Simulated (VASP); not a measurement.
Set up this calculation in VASP 6.6.1, as the native input.

```
Task                   : single point
Functional             : PBE
Dispersion             : D3(BJ)
Potentials or basis    : VASP PAW PBE potentials, release 64 (Nb_sv, S, C, H, O)
Cutoff                 : 520 eV
k mesh                 : 3 × 3 × 1
Occupations            : fermi-dirac, width 0.05 eV
Spin                   : no spin polarisation
Dipole correction      : no
Further INCAR settings : LREAL = Auto; ALGO = Fast; EDIFF = 1e-06; NBANDS = 68
```

The structure of Nb4HCS8O lies in POSCAR:

```
Nb4HCS8O
1.0
    6.7000000000      0.0000000000      0.0000000000
   -3.3500000000      5.8023700000      0.0000000000
    0.0000000000      0.0000000000     15.1500000000
Nb S C H O
4 8 1 1 1
Direct
    0.0250827381     -0.0105960093      0.1606618885
    0.0448060963      0.4969951887      0.1598659114
    0.5549381351     -0.0098483516      0.1603750581
    0.5542339408      0.5181807181      0.1594310253
    0.3786757450      0.1691647351      0.2551382916
    0.3774782220      0.1645705601      0.0657188598
    0.3760577775      0.6643664215      0.2644173683
    0.3758218643      0.6651694428      0.0562758704
    0.8790341543      0.1675918938      0.2653119417
    0.8789488520      0.1669183423      0.0563147135
    0.8787348323      0.6629067037      0.2642375889
    0.8804217862      0.6644964207      0.0564585556
    0.4041713241      0.1832396505      0.3779469928
    0.5565055003      0.3494633270      0.3973016906
    0.2744774319      0.0322627566      0.4252967436
```

The cell was built by a generator and needn't be a form met in nature.

One way to write it, as run:

INCAR

```
SYSTEM = Nb4HCS8O
ALGO = Fast ; EDIFF = 1E-6
ENCUT = 520 ; GGA = PE
ISIF = 2 ; ISMEAR = -1
IVDW = 12 ; LASPH = .TRUE.
LCHARG = .FALSE. ; LREAL = Auto
LWAVE = .FALSE. ; NBANDS = 68
NELM = 100 ; PREC = Accurate
SIGMA = 0.05
```

KPOINTS

```
k-points
0
G
  3 3 1
  0 0 0
```

Potentials or basis: VASP PAW PBE potentials, release 64 (Nb_sv, S, C, H, O).

Command:

```sh
$ cat potpaw_PBE.64/Nb_sv/POTCAR potpaw_PBE.64/S/POTCAR potpaw_PBE.64/C/POTCAR potpaw_PBE.64/H/POTCAR potpaw_PBE.64/O/POTCAR > POTCAR
$ mpirun -np 1 vasp_std > vasp.out
```

It gave:

```
Largest force              : 0.661 eV/Å
Band gap on the k mesh     : none (metal or under the smearing width)
Dispersion energy per atom : -0.264 eV
```

Caveat: the k mesh is coarse (spacing up to 0.36 Å⁻¹), so the values aren't converged; the standard files for N, O and F lose accuracy on very short bonds; an odd number of electrons without spin polarisation forces a metal; a magnetic or distorted state may lie lower.

Run time: 5.8 min on 1 thread of Intel(R) Xeon(R) 6975P-C (Granite Rapids) (shared host), peak memory 0.71 GiB.
